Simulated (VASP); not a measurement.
Output of a VASP run:

**OSZICAR**
```
       N       E                     dE             d eps       ncg     rms          rms(c)
DAV:   1     0.553687280845E+02    0.55369E+02   -0.53423E+03   384   0.768E+02
DAV:   2    -0.597336607462E+01   -0.61342E+02   -0.57828E+02   476   0.171E+02
DAV:   3    -0.926148311544E+01   -0.32881E+01   -0.32729E+01   516   0.367E+01
DAV:   4    -0.938485561752E+01   -0.12337E+00   -0.12330E+00   620   0.670E+00
DAV:   5    -0.938615395004E+01   -0.12983E-02   -0.12981E-02   492   0.765E-01    0.158E+01
DAV:   6    -0.925428490701E+01    0.13187E+00   -0.21728E-01   456   0.253E+00    0.951E+00
DAV:   7    -0.923605248231E+01    0.18232E-01   -0.21529E-01   544   0.280E+00    0.897E-01
DAV:   8    -0.923212022919E+01    0.39323E-02   -0.27829E-02   464   0.790E-01    0.259E-01
DAV:   9    -0.923226979169E+01   -0.14956E-03   -0.10031E-03   496   0.226E-01    0.808E-02
DAV:  10    -0.923229978981E+01   -0.29998E-04   -0.70113E-05   556   0.537E-02    0.237E-02
DAV:  11    -0.923230353308E+01   -0.37433E-05   -0.42784E-06   484   0.157E-02    0.119E-02
DAV:  12    -0.923230357202E+01   -0.38939E-07   -0.42340E-07   328   0.423E-03
   1 F= -.92323036E+01 E0= -.92323036E+01  d E =-.145515E-15
```

File OUTCAR:
```
------------------------ aborting loop because EDIFF is reached ----------------------------------------
  FORCE on cell =-STRESS in cart. coord.  units (eV):
  Direction    XX          YY          ZZ          XY          YZ          ZX
  --------------------------------------------------------------------------------------
  Total       -0.9280503     -0.9280503     -0.9280503      0.0000000     -0.0000000      0.0000000
  in kB      -20.1335053    -20.1335053    -20.1335053      0.0000000     -0.0000000      0.0000000
  external PRESSURE =     -20.1335053 kB  Pullay stress =       0.0000000 kB
  volume of cell :       73.85
      direct lattice vectors                 reciprocal lattice vectors
     0.000000000  3.330000000  3.330000000    -0.150150150  0.150150150  0.150150150
     3.330000000  0.000000000  3.330000000     0.150150150 -0.150150150  0.150150150
     3.330000000  3.330000000  0.000000000     0.150150150  0.150150150 -0.150150150
 POSITION                                       TOTAL-FORCE (eV/Angst)
 -----------------------------------------------------------------------------------
      0.00000      0.00000      0.00000         0.000000      0.000000      0.000000
      3.33000      3.33000      3.33000         0.000000     -0.000000     -0.000000
 -----------------------------------------------------------------------------------
    total drift:                                0.000000      0.000000      0.000000
  FREE ENERGIE OF THE ION-ELECTRON SYSTEM (eV)
  ---------------------------------------------------
  free  energy   TOTEN  =        -9.2323035720 eV

  energy  without entropy=       -9.2323035720  energy(sigma->0) =       -9.23230357
```
(Selected blocks of OUTCAR.)

### POSCAR
```
SrTe
1
    0.0000000000     3.3300000000     3.3300000000
    3.3300000000     0.0000000000     3.3300000000
    3.3300000000     3.3300000000     0.0000000000
Sr Te
1 1
Direct
  0.0000000000   0.0000000000   0.0000000000
  0.5000000000   0.5000000000   0.5000000000
```

Question: Reconstruct the remaining input files.

Answer: This is not unique; one that fits is the input of the run itself, LDA (Ceperley-Alder, Perdew-Zunger), plane waves, VASP's LDA PAW potentials (set 64).

KPOINTS:
```
Automatic mesh
0
G
  6 6 6
```

### INCAR
```
LASPH = .TRUE.   # aspherical one-centre terms
LWAVE = .FALSE.
ENCUT = 300
SYSTEM = SrTe
PREC = Accurate
ISIF = 2
EDIFF = 1E-6   # SCF stop (eV)
ALGO = Normal   # blocked Davidson
LMAXMIX = 4   # l cut-off of mixed one-centre charges
LREAL = .FALSE.
ISMEAR = -1   # Fermi-Dirac
NELM = 100
SIGMA = 0.01
LCHARG = .FALSE.
```

POTCAR, in this order: Sr_sv Te (LDA.64 set). Program: vasp_std.

At this cut-off the stress carries a Pulay error, which pulls relaxed volumes low.

The structure is a typed SrTe crystal (Fm-3m). The cell was not relaxed at this level. The run is one of a series of settings (GGA removed, POTCAR Sr_sv Te (LDA.64 set) against the base run), some of them coarse on purpose.
